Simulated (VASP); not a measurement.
VASP runs on CaS (rock salt) share one base input (PBE GGA, plane waves, VASP's PBE PAW potentials (set 64)) and change the settings named in each case.

INCAR:
```
ALGO  =  Normal
EDIFF  =  1E-6
ENCUT  =  400
GGA  =  PE
ISIF  =  2
ISMEAR  =  0
LASPH  =  .TRUE.
LCHARG  =  .FALSE.
LREAL  =  .FALSE.
LWAVE  =  .FALSE.
NELM  =  100
PREC  =  Accurate
SIGMA  =  0.05
SYSTEM  =  CaS
```

**KPOINTS**
```
Automatic
0
G
7 7 7
```

File POSCAR:
```
CaS
5.690
  0.0000000000   0.5000000000   0.5000000000
  0.5000000000   0.0000000000   0.5000000000
  0.5000000000   0.5000000000   0.0000000000
Ca S
1 1
Cartesian
  0.0000000000   0.0000000000   0.0000000000
  0.5000000000   0.5000000000   0.5000000000
```

POTCAR, in this order: Ca_sv S (PBE.64 set). Program: vasp_std.

| change | electronic steps |
|---|---|
| base run | 13 |
| NBANDS = 9 | 13 |
| NBANDS = 10 | 13 |
| NBANDS = 16 | 12 |
| NBANDS = 24 | 13 |

The compound is CaS in the rock salt structure. The cell was not relaxed at this level.
